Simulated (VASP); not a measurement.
All values below come from PBEsol GGA, VASP's PBE PAW potentials (set 64) (plane waves; VASP 6.6.1).

A VASP calculation is set up with these files.

File POSCAR:
```
HgO
8.7318930
  0.4119920938   0.0000000000   0.0000000000
 -0.2059960469   0.3567955997   0.0000000000
  0.0000000000   0.0000000000   1.0000000435
Hg O
3 3
direct
  0.2464021810   0.2464021810   0.5000000000
  0.7535978190   1.0000000000   0.8333330000
  0.0000000000   0.7535978190   0.1666670000
  0.5340392086   0.5340392086   0.0000000000
  0.4659607914   1.0000000000   0.3333330000
  1.0000000000   0.4659607914   0.6666670000
```

### INCAR
```
SYSTEM = HgO
PREC = Accurate; ENCUT = 520; LREAL = .False.
LASPH = .True.; NBANDS = 96
EDIFF = 1E-7; NELM = 100; ALGO = Normal
LMAXMIX = 6
ISMEAR = 0; SIGMA = 0.01
GGA = PS
LWAVE = .False.; LCHARG = .False.; NEDOS = 1001
LOPTICS = .True.; CSHIFT = 0.1
```

File KPOINTS:
```
Automatic
0
Gamma
13 13 5
0 0 0
```

POTCAR, in this order: Hg O (PBE.64 set). Program: vasp_std.

What VASP printed:

### OSZICAR
```
       N       E                     dE             d eps       ncg     rms          rms(c)
DAV:   1     0.524817026978E+03    0.52482E+03   -0.21510E+04 17472   0.553E+02
DAV:   2     0.126875867931E+02   -0.51213E+03   -0.42605E+03 19264   0.192E+02
DAV:   3    -0.238547710777E+02   -0.36542E+02   -0.35748E+02 20376   0.571E+01
DAV:   4    -0.241048864748E+02   -0.25012E+00   -0.24998E+00 19928   0.483E+00
DAV:   5    -0.241052366391E+02   -0.35016E-03   -0.35016E-03 19976   0.162E-01    0.234E+01
DAV:   6    -0.196013611002E+02    0.45039E+01   -0.30038E+00 22704   0.177E+01    0.175E+01
DAV:   7    -0.193014426425E+02    0.29992E+00   -0.12116E+00 19584   0.360E+00    0.951E+00
DAV:   8    -0.192043910271E+02    0.97052E-01   -0.22143E-01 19488   0.144E+00    0.168E+00
DAV:   9    -0.192024644263E+02    0.19266E-02   -0.12894E-02 20456   0.351E-01    0.353E-01
DAV:  10    -0.192014311271E+02    0.10333E-02   -0.27541E-03 19376   0.172E-01    0.113E-01
DAV:  11    -0.192014927665E+02   -0.61639E-04   -0.29651E-04 20056   0.498E-02    0.228E-02
DAV:  12    -0.192014977863E+02   -0.50198E-05   -0.19555E-05 19952   0.124E-02    0.131E-02
DAV:  13    -0.192014986446E+02   -0.85838E-06   -0.85024E-07 19816   0.275E-03    0.176E-03
DAV:  14    -0.192014988419E+02   -0.19722E-06   -0.71816E-08 17592   0.980E-04    0.156E-03
DAV:  15    -0.192014988040E+02    0.37817E-07   -0.98133E-09 10912   0.338E-04
   1 F= -.19201499E+02 E0= -.19201499E+02  d E =-.223651E-34
 imaginary and real dielectric function
```

**OUTCAR**
```
------------------------ aborting loop because EDIFF is reached ----------------------------------------
  FORCE on cell =-STRESS in cart. coord.  units (eV):
  Direction    XX          YY          ZZ          XY          YZ          ZX
  --------------------------------------------------------------------------------------
  Total        0.0150251      0.0150251     -0.0282359      0.0000000      0.0000000      0.0000000
  in kB        0.2459770      0.2459770     -0.4622515      0.0000000      0.0000000      0.0000000
  external PRESSURE =       0.0099008 kB  Pullay stress =       0.0000000 kB
  volume of cell :       97.87
      direct lattice vectors                 reciprocal lattice vectors
     3.597470879  0.000000000  0.000000000     0.277973063  0.160487832  0.000000000
    -1.798735440  3.115500999  0.000000000     0.000000000  0.320975663  0.000000000
     0.000000000  0.000000000  8.731893380     0.000000000  0.000000000  0.114522699
  FREE ENERGIE OF THE ION-ELECTRON SYSTEM (eV)
  ---------------------------------------------------
  free  energy   TOTEN  =       -19.2014988040 eV

  energy  without entropy=      -19.2014988040  energy(sigma->0) =      -19.20149880

 plasma frequency squared (from intraband transitions) (eV^2)
  --------------------------------------------------------------------------------------
       0.000       0.000       0.000
       0.000       0.000      -0.000
       0.000       0.000       0.000

 plasma frequency squared (from interband transitions, int dw w eps(2)(w)) (eV^2)
  --------------------------------------------------------------------------------------
     611.753       0.000       0.000      -0.000      -0.000       0.000
       0.000       0.000     611.753       0.000      -0.000      -0.000
      -0.000      -0.000      -0.000       0.000     606.247       0.000
```
(Selected blocks of OUTCAR.)

File OUTCAR:
```
 val. band max:        0.9530364720   @ k =   0.2308  -0.0000   0.4000

 cond. band min:       2.1469992597   @ k =   0.0769  -0.0000   0.0000


 Fermi energy:         1.0365133589

 k-point     1 :       0.0000    0.0000    0.0000
  band No.  band energies     occupation
      1     -16.7101      2.00000
      2     -16.0384      2.00000
      3     -16.0383      2.00000
      4      -6.0411      2.00000
      5      -6.0411      2.00000
      6      -5.5201      2.00000
      7      -5.4066      2.00000
      8      -5.4066      2.00000
      9      -4.8994      2.00000
     10      -4.6237      2.00000
     11      -4.4422      2.00000
     12      -4.4422      2.00000
     13      -4.2289      2.00000
     14      -4.2289      2.00000
     15      -4.0632      2.00000
     16      -4.0632      2.00000
     17      -4.0221      2.00000
     18      -3.8295      2.00000
     19      -2.5538      2.00000
     20      -2.5538      2.00000
     21      -1.2895      2.00000
     22      -1.1840      2.00000
     23      -0.7274      2.00000
     24      -0.7274      2.00000
     25       0.4803      2.00000
     26       0.8012      2.00000
     27       0.8013      2.00000
     28       2.1562      0.00000
     29       4.2567      0.00000
     30       4.2568      0.00000
     31       7.9804      0.00000
     32       7.9804      0.00000
     33      11.4049      0.00000
     34      12.5738      0.00000
     35      12.5738      0.00000
     36      13.2154      0.00000
     37      14.6046      0.00000
     38      15.4364      0.00000
     39      15.4365      0.00000
     40      16.8924      0.00000
     41      16.8924      0.00000
     42      16.9884      0.00000
     43      17.5081      0.00000
     44      17.7140      0.00000
     45      17.7141      0.00000
     46      18.3741      0.00000
     47      18.3741      0.00000
     48      19.6735      0.00000
     49      20.2088      0.00000
     50      20.2088      0.00000
     51      20.8593      0.00000
...
```

The dielectric response may not be converged in the k-mesh; for small gaps it tends to come out too large. Without a dispersion term in the relaxation, distances and binding between the weakly bound layers, chains or molecules are unreliable, and so is what depends on them. Unless said otherwise, spin-orbit coupling is left out, though it shifts the bands of the heavy elements here.

The structure comes from a computed database's HgO entry (P3_121); how it stands against other phases isn't given here. It was relaxed first.
